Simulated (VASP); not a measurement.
VASP runs on ZnNi (space group Pm-3m) share one base input (PBE GGA, plane waves, VASP's PBE PAW potentials (set 64)) and change the settings named in each case.

File KPOINTS:
```
K-points
0
Gamma
 11 11 11
0 0 0
```

**INCAR**
```
ALGO=Normal
EDIFF=1E-6
ENCUT=400
GGA=PE
ISIF=2
ISMEAR=1
LASPH=.TRUE.
LCHARG=.FALSE.
LMAXMIX=4
LREAL=.FALSE.
LWAVE=.FALSE.
NELM=100
PREC=Accurate
SIGMA=0.1
SYSTEM=ZnNi
```

File POSCAR:
```
ZnNi
1
    2.8891300000     0.0000000000     0.0000000000
    0.0000000000     2.8891300000     0.0000000000
    0.0000000000     0.0000000000     2.8891300000
Zn Ni
1 1
Direct
  0.5000000000   0.5000000000   0.5000000000
  0.0000000000   0.0000000000   0.0000000000
```

POTCAR, in this order: Zn Ni (PBE.64 set). Program: vasp_std.

```json
[
 {"change": "base run", "E(σ→0) (eV/atom)": "-3.5279", "−TS (eV)": "-0.0006", "irreducible k-points": "56"},
 {"change": "KPOINTS 3×3×3 Γ-centred mesh", "E(σ→0) (eV/atom)": "-3.5509", "−TS (eV)": "0.0017", "irreducible k-points": "4"},
 {"change": "KPOINTS 9×9×9 Γ-centred mesh", "E(σ→0) (eV/atom)": "-3.5261", "−TS (eV)": "-0.0012", "irreducible k-points": "35"},
 {"change": "KPOINTS 10×10×10 Γ-centred mesh", "E(σ→0) (eV/atom)": "-3.5332", "−TS (eV)": "[?]", "irreducible k-points": "56"},
 {"change": "KPOINTS 14×14×14 Γ-centred mesh", "E(σ→0) (eV/atom)": "-3.5291", "−TS (eV)": "-0.0004", "irreducible k-points": "120"},
 {"change": "KPOINTS 15×15×15 Γ-centred mesh", "E(σ→0) (eV/atom)": "-3.5300", "−TS (eV)": "-0.0003", "irreducible k-points": "120"},
 {"change": "KPOINTS 16×16×16 Γ-centred mesh", "E(σ→0) (eV/atom)": "-3.5289", "−TS (eV)": "-0.0003", "irreducible k-points": "165"}
]
```

Task: One entry is withheld; estimate it from the neighbouring meshes.

Result: 
- KPOINTS 10×10×10 Γ-centred mesh, −TS (eV): -0.0009

Left out are runs that ran out of time, are held back, or changed the cell or the kind of run, fixed moments of cells without a moment, rows past the twelfth, gaps on odd meshes, pressures of charged cells and columns that move by less than the noise.

The structure comes from a computed database's ZnNi entry (Pm-3m); how it stands against other phases isn't given here. The cell was not relaxed at this level. The run is not spin-polarised, so no magnetic state was tried.
